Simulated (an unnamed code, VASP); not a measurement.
# Cross-check of As2Se3 between VASP and the unnamed code, part 2 of 3

Wanted: the spread between two codes on one cell, functional and k mesh. Of the first pair: The structure shown is frame 50 of the unnamed code's trajectory.

VASP 6.6.1 and the unnamed code.

So far: The structure; the unnamed code: dynamics, PBEsol.

**3. VASP: single point, PBEsol, pair 1**

Level of this step: PBEsol; plane waves and PAW (As, Se) (VASP).

The same cell, functional, mesh and smearing now go to VASP, with its own data sets.

Lines of VASP's logs that name or quote its potential files are left out.

Contents of INCAR:

```
SYSTEM = As2Se3
PREC = Accurate
ENCUT = 400
EDIFF = 1E-06
NELM = 120
ISMEAR = -1
SIGMA = 0.1
LREAL = .FALSE.
ALGO = Normal
GGA = PS
NBANDS = 108
LORBIT = 11
LWAVE = .FALSE.
LCHARG = .FALSE.
ISIF = 2
LASPH = .TRUE.
GGA_COMPAT = .FALSE.
EFERMI = MIDGAP
```

Contents of POSCAR:

```
As2Se3
1.0
    9.4267787381      0.0000000000      0.0000000000
    0.0000000000      9.4267787381      0.0000000000
    0.0000000000      0.0000000000      9.4267787381
As Se
12 18
Direct
    0.5648531856      0.4186074702      0.4042244022
    0.2947393884      0.8907198560      0.6050328706
    0.6069818926      0.4267469421      0.7607261398
    0.1523453599      0.0181083066      0.8387109976
    0.7750580769      0.1810216456      0.2569925600
    0.1476770633      0.0805142479      0.4529837942
    0.8658374432      0.5246223697      0.0250360178
    0.9040478446      0.3687816482      0.5081864265
    0.0710847555      0.2414958559      0.7479567725
    0.4192688839      0.2010463015      0.8663622248
    0.6683948117      0.9241088862      0.0869632443
    0.5211692283      0.6463838995      0.5369109789
    0.2475823465      0.3497620016      0.9474102711
    0.9050262276      0.7893070588      0.5655370883
    0.4398438868      0.2081131906      0.5857832409
    0.3691521883      0.7476390606      0.8286389462
    0.9101829202      0.9848073513      0.1784828144
    0.2605866827      0.9574562266      0.1891268534
    0.9550757740      0.8558907793      0.8139671263
    0.5368891262      0.7532718437      0.2355987195
    0.9603797850      0.3404646581      0.2600348505
    0.6756132903      0.6430280341      0.8918273393
    0.8966815956      0.0995931936      0.5282042931
    0.1595883431      0.7257813289      0.4762899528
    0.4774563109      0.1530966240      0.1428599352
    0.1818236163      0.3174518129      0.5241072414
    0.7789080665      0.2856106073      0.9980573428
    0.3774259584      0.5319599769      0.7313303082
    0.3749044184      0.4331415973      0.2355605305
    0.7258611017      0.5825269854      0.2645983394
```

Contents of KPOINTS:

```
Automatic mesh
0
Gamma
1 1 1
0 0 0
```

Potentials, in the order of the species: As and Se (PBE family, release 64).

Started as:

```bash
$ mpirun -np 4 vasp_gam
```

Numbers of over 12 decimals in the logs are rounded to 6 here.

Output:

```text
[banner, memory and clock lines left out]
running    4 mpi-ranks, on    1 nodes
 distrk:  each k-point on    4 cores,    1 groups
 distr:  one band on    1 cores,    4 groups

 POSCAR found type information on POSCAR AsSe
 POSCAR found :  2 types and      30 ions
|                                                                             |
|               ----> ADVICE to this user running VASP <----                  |
|                                                                             |
|     You have a (more or less) 'large supercell' and for larger cells it     |
|     might be more efficient to use real-space projection operators.         |
|     Therefore, try LREAL= Auto in the INCAR file.                           |
|     Mind: For very accurate calculation, you might also keep the            |
|     reciprocal projection scheme (i.e. LREAL=.FALSE.).                      |
|                                                                             |

|                                                                             |
|               ----> ADVICE to this user running VASP <----                  |
|                                                                             |
|     You enforced a specific xc type in the INCAR file but a different       |
|     [... a line on the potential file left out ...]
|     I HOPE YOU KNOW WHAT YOU ARE DOING!                                     |
|                                                                             |

 LDA part: xc-table for (Slater+PW92), standard interpolation
 POSCAR, INCAR and KPOINTS ok, starting setup
 FFT: planning ... GRIDC
 FFT: planning ... GRID_SOFT
 FFT: planning ... GRID
 WAVECAR not read
 entering main loop
       N       E                     dE             d eps       ncg     rms          rms(c)
DAV:   1     0.121594571954E+04    0.12159E+04   -0.64825E+04   216   0.112E+03
DAV:   2     0.307970110716E+02   -0.11851E+04   -0.11323E+04   288   0.220E+02
DAV:   3    -0.121066791373E+03   -0.15186E+03   -0.14787E+03   264   0.824E+01
DAV:   4    -0.126729191451E+03   -0.56624E+01   -0.55792E+01   280   0.166E+01
DAV:   5    -0.126948135743E+03   -0.21894E+00   -0.21831E+00   304   0.284E+00    0.180E+01
DAV:   6    -0.125622116481E+03    0.13260E+01   -0.26631E+00   320   0.433E+00    0.111E+01
DAV:   7    -0.125481797450E+03    0.14032E+00   -0.13261E+00   248   0.274E+00    0.317E+00
DAV:   8    -0.125462010990E+03    0.19786E-01   -0.16832E-01   256   0.117E+00    0.672E-01
DAV:   9    -0.125460545235E+03    0.14658E-02   -0.34327E-02   264   0.464E-01    0.346E-01
DAV:  10    -0.125460735901E+03   -0.19067E-03   -0.69847E-03   248   0.210E-01    0.179E-01
DAV:  11    -0.125461311419E+03   -0.57552E-03   -0.17000E-03   248   0.997E-02    0.749E-02
DAV:  12    -0.125461654530E+03   -0.34311E-03   -0.41039E-04   256   0.504E-02    0.343E-02
DAV:  13    -0.125461787352E+03   -0.13282E-03   -0.11397E-04   256   0.250E-02    0.173E-02
DAV:  14    -0.125461839988E+03   -0.52636E-04   -0.40535E-05   248   0.149E-02    0.727E-03
DAV:  15    -0.125461857579E+03   -0.17591E-04   -0.15844E-05   256   0.885E-03    0.336E-03
DAV:  16    -0.125461860867E+03   -0.32885E-05   -0.27109E-06   208   0.370E-03    0.192E-03
DAV:  17    -0.125461862118E+03   -0.12512E-05   -0.12395E-06   176   0.263E-03    0.665E-04
DAV:  18    -0.125461862187E+03   -0.68110E-07   -0.20944E-07   144   0.102E-03
   1 F= -.12546186E+03 E0= -.12536464E+03  d E =-.194447E+00
```

Parts of OUTCAR (step 3):

```text
ion  position               nearest neighbor table
   1  0.565  0.419  0.404-  29 2.40  12 2.52  30 2.53
   2  0.295  0.891  0.605-  24 2.35  16 2.60   6 2.68   4 2.85
   3  0.607  0.427  0.761-  28 2.40  22 2.47
   4  0.152  0.018  0.839-   9 2.40  19 2.42   2 2.85
   5  0.775  0.181  0.257-  21 2.30  17 2.36  27 2.63
   6  0.148  0.081  0.453-  26 2.35  23 2.48   2 2.68
   7  0.866  0.525  0.025-  27 2.41  22 2.46  30 2.67
   8  0.904  0.369  0.508-  21 2.41  23 2.55  26 2.67
   9  0.071  0.241  0.748-   4 2.40  26 2.46  13 2.71
  10  0.419  0.201  0.866-  13 2.27  15 2.65  25 2.70
  11  0.668  0.924  0.087-  20 2.47  17 2.50
  12  0.521  0.646  0.537-   1 2.52  28 2.52
  13  0.248  0.350  0.947-  10 2.27   9 2.71
  14  0.905  0.789  0.566-  19 2.47  24 2.61
  15  0.440  0.208  0.586-  10 2.65  26 2.70
  16  0.369  0.748  0.829-  28 2.23   2 2.60
  17  0.910  0.985  0.178-   5 2.36  11 2.50
  18  0.261  0.957  0.189-  25 2.79
  19  0.955  0.856  0.814-   4 2.42  14 2.47
  20  0.537  0.753  0.236-  30 2.42  11 2.47
  21  0.960  0.340  0.260-   5 2.30   8 2.41
  22  0.676  0.643  0.892-   7 2.46   3 2.47
  23  0.897  0.100  0.528-   6 2.48   8 2.55
  24  0.160  0.726  0.476-   2 2.35  14 2.61
  25  0.477  0.153  0.143-  10 2.70  18 2.79
  26  0.182  0.317  0.524-   6 2.35   9 2.46   8 2.67  15 2.70
  27  0.779  0.286  0.998-   7 2.41   5 2.63
  28  0.377  0.532  0.731-  16 2.23   3 2.40  12 2.52
  29  0.375  0.433  0.236-   1 2.40
  30  0.726  0.583  0.265-  20 2.42   1 2.53   7 2.67

  LATTYP: Found a simple cubic cell.
 ALAT       =     9.4267787381

 Subroutine GETGRP returns: Found  1 space group operations
 (whereof  1 operations were pure point group operations)

The static configuration has the point symmetry C_1 .

 Found      1 irreducible k-points:

   k-points           NKPTS =      1   k-points in BZ     NKDIM =      1   number of bands    NBANDS=    108

   dimension x,y,z NGX =    64 NGY =   64 NGZ =   64
   dimension x,y,z NGXF=   128 NGYF=  128 NGZF=  128

   ENCUT  =  400.0 eV  29.40 Ry    5.42 a.u.  15.37 15.37 15.37*2*pi/ulx,y,z

   NELECT =     168.0000    total number of electrons

 k-points in reciprocal lattice and weights: Automatic mesh
   0.00000000  0.00000000  0.00000000       1.000

 average (electrostatic) potential at core
       1 -52.3326       2 -52.6144       3 -52.5017       4 -52.3331       5 -52.8632
       6 -52.8214       7 -52.7932       8 -52.4298       9 -52.5844      10 -52.3082
      11 -52.4496      12 -52.1996      13 -55.8583      14 -56.3903      15 -55.5578
      16 -55.9271      17 -55.8585      18 -55.5721      19 -55.9668      20 -56.1731
      21 -56.0303      22 -55.6096      23 -56.2381      24 -56.2126      25 -56.3032
      26 -57.0624      27 -55.8091      28 -56.9469      29 -55.1741      30 -56.1734

 E-fermi :   2.7421

 k-point     1 :       0.0000    0.0000    0.0000
  band No.  band energies     occupation
    ...
     80       1.9178      1.99947
     81       1.9589      1.99921
     82       2.0681      1.99764
     83       2.2344      1.98760
     84       2.5576      1.72728
     85       2.9578      0.20743
     86       3.0677      0.07424
     87       3.3183      0.00627
     88       3.5156      0.00087
     89       3.6284      0.00028
    ...

  Total       -4.1345295     -2.2687447      1.2450881      0.9267982     -1.2934850      9.0568619
  in kB       -7.9076372     -4.3391660      2.3813362      1.7725799     -2.4738995     17.3220140
  external PRESSURE =      -3.2884890 kB  Pullay stress =       0.0000000 kB

  energy-cutoff  :      400.00
  volume of cell :      837.70
      direct lattice vectors                 reciprocal lattice vectors
     9.426778738  0.000000000  0.000000000     0.106080776  0.000000000  0.000000000
     0.000000000  9.426778738  0.000000000     0.000000000  0.106080776  0.000000000
     0.000000000  0.000000000  9.426778738     0.000000000  0.000000000  0.106080776

 POSITION                                       TOTAL-FORCE (eV/Angst)
 -----------------------------------------------------------------------------------
      5.32475      3.94612      3.81053        -0.554331     -0.197120     -0.065808
      2.77844      8.39662      5.70351         0.121570      0.754214      0.589281
      5.72188      4.02285      7.17120         0.615999     -0.039530      0.462731
      1.43613      0.17070      7.90634         1.144621     -1.171042     -0.089705
      7.30630      1.70645      2.42261        -0.548231     -0.449822     -0.290766
      1.39212      0.75899      4.27018         0.153797     -1.522539     -0.695602
      8.16206      4.94550      0.23601        -1.148071      0.151208      0.270924
      8.52226      3.47642      4.79056         0.213760      0.135204      0.532428
      0.67010      2.27653      7.05082        -0.386355      1.015058      1.255533
      3.95236      1.89522      8.16701         1.064234     -0.912103     -0.307311
      6.30081      8.71137      0.81978        -0.380566      0.079946     -0.094347
      4.91295      6.09332      5.06134         0.273108     -0.246229     -0.326935
      2.33390      3.29713      8.93103        -1.605224      0.386707      0.002349
      8.53148      7.44062      5.33119         0.548383     -0.473128      0.237294
      4.14631      1.96184      5.52205         0.613399     -0.120558     -0.271446
      3.47992      7.04783      7.81140         0.051377      1.263330      1.156607
      8.58009      9.28356      1.68252        -0.403579     -0.911527     -0.388711
      2.45649      9.02573      1.78286         1.130940      1.140404      0.103402
      9.00329      8.06829      7.67309        -0.574894     -0.270676     -0.758337
      5.06113      7.10093      2.22094        -0.223111      0.172118     -0.421967
      9.05329      3.20949      2.45129         1.409361      1.211782      0.074294
      6.36886      6.06168      8.40706         0.610872     -0.396899     -0.007372
      8.45282      0.93884      4.97926        -0.544301      0.262417      0.212324
      1.50440      6.84178      4.48988        -0.604470     -0.096812      0.265562
      4.50087      1.44321      1.34671        -1.005399     -0.935418      0.730647
      1.71401      2.99255      4.94064         0.065387      1.711394      0.071039
      7.34259      2.69239      9.40847        -0.159143     -0.088848     -0.790651
      3.55791      5.01467      6.89409        -0.750270     -0.776633     -1.321639
      3.53414      4.08313      2.22058        -0.068960     -0.539843     -0.076281
      6.84253      5.49135      2.49431         0.940098      0.864944     -0.057538
 -----------------------------------------------------------------------------------
    total drift:                               -0.000742      0.000942     -0.000259

  FREE ENERGIE OF THE ION-ELECTRON SYSTEM (eV)
  ---------------------------------------------------
  free  energy   TOTEN  =      -125.4618621866 eV

  energy  without entropy=     -125.2674148034  energy(sigma->0) =     -125.36463850

 total charge
# of ion       s       p       d       tot
------------------------------------------
    1        1.336   1.262   0.067   2.665
    2        1.329   1.243   0.063   2.635
    3        1.347   1.233   0.058   2.638
    4        1.324   1.292   0.052   2.668
    5        1.344   1.256   0.089   2.689
    6        1.353   1.238   0.063   2.654
    7        1.332   1.230   0.057   2.620
    8        1.328   1.281   0.049   2.658
    9        1.335   1.282   0.058   2.675
   10        1.342   1.266   0.062   2.671
   11        1.334   1.241   0.041   2.616
   12        1.333   1.256   0.040   2.630
   13        1.502   2.238   0.050   3.790
   14        1.517   2.096   0.039   3.651
   15        1.501   2.199   0.029   3.729
   16        1.504   2.245   0.055   3.804
   17        1.502   2.227   0.043   3.773
   18        1.508   2.098   0.016   3.622
   19        1.501   2.185   0.042   3.728
   20        1.517   2.141   0.054   3.712
   21        1.498   2.290   0.063   3.852
   22        1.500   2.228   0.045   3.773
   23        1.518   2.174   0.056   3.748
   24        1.507   2.170   0.040   3.717
   25        1.536   2.049   0.040   3.625
   26        1.530   2.142   0.088   3.761
   27        1.499   2.226   0.039   3.763
   28        1.519   2.205   0.107   3.830
   29        1.496   2.203   0.030   3.729
   30        1.511   2.189   0.057   3.757
--------------------------------------------------
tot         43.203  54.387   1.592  99.182
```

The run ends at a pressure of -0.33 GPa, with forces up to 1.9 eV/Å.

**4. Side by side**

Known differences besides the potentials themselves: the data sets hold 468 valence electrons in the unnamed code (on its default PAW (the set named soft_2) files) and 168 in VASP; the cutoff is 320 eV in the unnamed code and 400 eV in VASP; the unnamed code makes its cores anew for this functional, VASP keeps those of its PBE data sets; the unnamed code's log warns that its cutoff lies below the recommended one. Total energies have different zeros and are not compared.

Forces on 8 of the 30 atoms, those with the largest forces and the largest differences (eV/Å; atoms numbered as in POSCAR):

```
atom         unnamed x, y, z            VASP x, y, z
 As5  -0.452, -0.442, -0.324  -0.548, -0.450, -0.291
 As6   0.130, -1.458, -0.661   0.154, -1.523, -0.696
 As9    -0.346, 0.967, 1.242    -0.386, 1.015, 1.256
Se13   -1.545, 0.330, -0.038    -1.605, 0.387, 0.002
Se16     0.052, 1.209, 1.114     0.051, 1.263, 1.157
Se21     1.333, 1.166, 0.122     1.409, 1.212, 0.074
Se26     0.034, 1.634, 0.089     0.065, 1.711, 0.071
Se28  -0.687, -0.730, -1.306  -0.750, -0.777, -1.322
```

The forces differ by 36 meV/Å r.m.s., which is 5.2 % of the r.m.s. force of 0.686 eV/Å (both taken over all components).

**5. The unnamed code: dynamics, PBEsol**

One frame of this run of dynamics is then solved in both programs, so the motion causes no difference.

The structure compared here is frame 100 of the unnamed code's trajectory.

This is the run of step 2 again, met here at its other cell.

**6. VASP: single point, PBEsol, pair 2**

The same cell, functional, mesh and smearing now go to VASP, with its own data sets.

INCAR is that of step 3.

Contents of POSCAR:

```
As2Se3
1.0
    9.4267787381      0.0000000000      0.0000000000
    0.0000000000      9.4267787381      0.0000000000
    0.0000000000      0.0000000000      9.4267787381
As Se
12 18
Direct
    0.5293844418      0.4298852357      0.3783336916
    0.3407144783      0.8630131486      0.6625947393
    0.6542919030      0.3788608070      0.7796113820
    0.1830424844      0.0074993804      0.7894238538
    0.8049973603      0.2265229788      0.2656999883
    0.1750584209      0.0963208138      0.4276392935
    0.9153685728      0.5644648239      0.9900681874
    0.9134716364      0.3884233524      0.4842128077
    0.0597977610      0.2838016118      0.7687140222
    0.4469624372      0.2014032633      0.8615759663
    0.6585775664      0.0035774959      0.0755109759
    0.5195117162      0.6416498327      0.5213744946
    0.2481988880      0.3591412394      0.9199321678
    0.9117606596      0.7615238672      0.5510300119
    0.4216021305      0.2044612538      0.5583352645
    0.3778505998      0.7432899609      0.8710083506
    0.8915652137      0.9906874087      0.2116051575
    0.2550497966      0.0280469362      0.1730907286
    0.9559811735      0.8433330431      0.7831815305
    0.5917321447      0.7862758007      0.2189994119
    0.0321540378      0.3629128353      0.2185876064
    0.7086791984      0.6026319444      0.8405988111
    0.8630387141      0.1315623326      0.5105174454
    0.2215523519      0.7253288944      0.4785257112
    0.4508116843      0.1706843923      0.1807580349
    0.1597858655      0.3543122304      0.4830341442
    0.8575061773      0.2730387624      0.9339201633
    0.3942615079      0.4913089751      0.7009260728
    0.3547855628      0.4716163520      0.2354249592
    0.8137325817      0.6445627047      0.2060750606
```

KPOINTS is that of step 3.

Started as:

```bash
$ mpirun -np 4 vasp_gam
```

Output:

```text
[banner, memory and clock lines left out]
running    4 mpi-ranks, on    1 nodes
[...]
[... a notice as in an earlier step ...]

 [... a notice as in an earlier step ...]

 LDA part: xc-table for (Slater+PW92), standard interpolation
 POSCAR, INCAR and KPOINTS ok, starting setup
[...]
entering main loop
       N       E                     dE             d eps       ncg     rms          rms(c)
DAV:   1     0.119930965087E+04    0.11993E+04   -0.64763E+04   216   0.112E+03
DAV:   2     0.303052199915E+02   -0.11690E+04   -0.11134E+04   280   0.219E+02
DAV:   3    -0.119519849539E+03   -0.14983E+03   -0.14623E+03   264   0.822E+01
DAV:   4    -0.125339290328E+03   -0.58194E+01   -0.57213E+01   280   0.167E+01
[...]
DAV:  15    -0.123814377599E+03   -0.51327E-05   -0.39120E-06   216   0.438E-03    0.263E-03
DAV:  16    -0.123814379672E+03   -0.20723E-05   -0.18766E-06   192   0.305E-03    0.112E-03
DAV:  17    -0.123814380046E+03   -0.37443E-06   -0.29386E-07   160   0.126E-03
   1 F= -.12381438E+03 E0= -.12366856E+03  d E =-.291639E+00
```

Parts of OUTCAR (step 6):

```text
  Total       -6.7659064     -8.7165753      2.1512810      1.1902744      2.2719417      4.5695958
  in kB      -12.9403680    -16.6711873      4.1145067      2.2765004      4.3452807      8.7397383
  external PRESSURE =      -8.4990162 kB  Pullay stress =       0.0000000 kB

 POSITION                                       TOTAL-FORCE (eV/Angst)
 -----------------------------------------------------------------------------------
      4.99039      4.05243      3.56647         1.642571     -0.594270      1.205230
      3.21184      8.13543      6.24613         1.087010      0.085518     -1.877169
      6.16786      3.57144      7.34922        -0.146027     -1.209127     -1.384456
      1.72550      0.07069      7.44172        -1.604943      0.675714      1.018254
      7.58853      2.13538      2.50470         0.660239     -0.229648     -0.787122
      1.65024      0.90799      4.03126         0.242812     -0.598093      1.411238
      8.62898      5.32109      9.33315        -0.105436     -0.712818     -0.621768
      8.61109      3.66158      4.56457        -0.926662      0.906511      0.298273
      0.56370      2.67533      7.24650         0.316888     -0.793037     -1.298590
      4.21342      1.89858      8.12189        -0.830227     -0.483360      0.617839
      6.20827      0.03372      0.71183         0.420811     -1.144453      0.739107
      4.89732      6.04869      4.91488        -0.688516      0.713874      0.034948
      2.33972      3.38554      8.67200         0.435666      0.320019      0.976604
      8.59497      7.17872      5.19444         0.454653     -0.030886     -0.311449
[...]
-----------------------------------------------------------------------------------
    total drift:                               -0.000059      0.000297     -0.000177

  FREE ENERGIE OF THE ION-ELECTRON SYSTEM (eV)
  ---------------------------------------------------
  free  energy   TOTEN  =      -123.8143800461 eV

  energy  without entropy=     -123.5227409040  energy(sigma->0) =     -123.66856048

[... 2 parts as in an earlier step ...]

[... 1 further part left out ...]
[key lines of the parts left out:]
E-fermi :   2.6106
```

The run ends at a pressure of -0.85 GPa, with forces up to 2.3 eV/Å.

**7. Comparison**

What differs besides the data sets and the points named for the pairs above, as far as they apply: the data sets hold 468 valence electrons in the unnamed code (on its default PAW (the set named soft_2) files) and 168 in VASP. Total energies have different zeros and are not compared.

Forces on 7 of the 30 atoms, those with the largest forces and the largest differences (eV/Å; atoms numbered as in POSCAR):

```
atom         unnamed x, y, z            VASP x, y, z
 As1    1.542, -0.520, 1.163    1.643, -0.594, 1.205
 As2    1.030, 0.084, -1.800    1.087, 0.086, -1.877
 As3  -0.126, -1.132, -1.344  -0.146, -1.209, -1.384
 As4    -1.560, 0.619, 0.980    -1.605, 0.676, 1.018
 As9   0.335, -0.783, -1.245   0.317, -0.793, -1.299
Se22     0.255, 1.467, 0.905     0.244, 1.564, 0.904
Se29   -1.174, 0.539, -1.803   -1.273, 0.567, -1.885
```

The forces differ by 38 meV/Å r.m.s., which is 4.8 % of the r.m.s. force of 0.778 eV/Å (both taken over all components).

[end of part 2 of 3]

[Lines on the potential files, build, host, timing and source positions are cut from VASP's logs without a mark.]

[Logs are printed without paths, hosts, clocks, repeated set-up lines and the standing remarks that a program may print on its own settings, such as how far it seeks lower states.]

[Hosts, paths, dates, database ids (printed as entryN), source tags and the programs' standing remarks are cut or masked in the printed files.]

[VASP runs that did not converge can be left out without a line of their own.]
